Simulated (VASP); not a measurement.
Calculation: LDA (Ceperley-Alder, Perdew-Zunger), VASP's LDA PAW potentials (set 64) (plane waves; VASP). For the first row: Run with 400 eV cut-off, 7×7×7 Γ-centred mesh, tetrahedra with Blöchl corrections, potentials Zn Si P.

```csv
system,energy (eV/atom)
ZnSiP₂ (chalcopyrite),-5.2984
Zn (hcp),-1.8736
Si (diamond),-5.9588
P (black),-6.0286
```

The references are the elements' solids at the same level; no temperature or zero-point terms are added.

Task: What is the formation energy per atom of ZnSiP$_{2}$?

Result: The references average (2×(-1.8736) + 2×(-5.9588) + 4×(-6.0286))/8 = -4.9724 eV, so the formation energy is -5.2984 − (-4.9724) = -0.326 eV/atom.
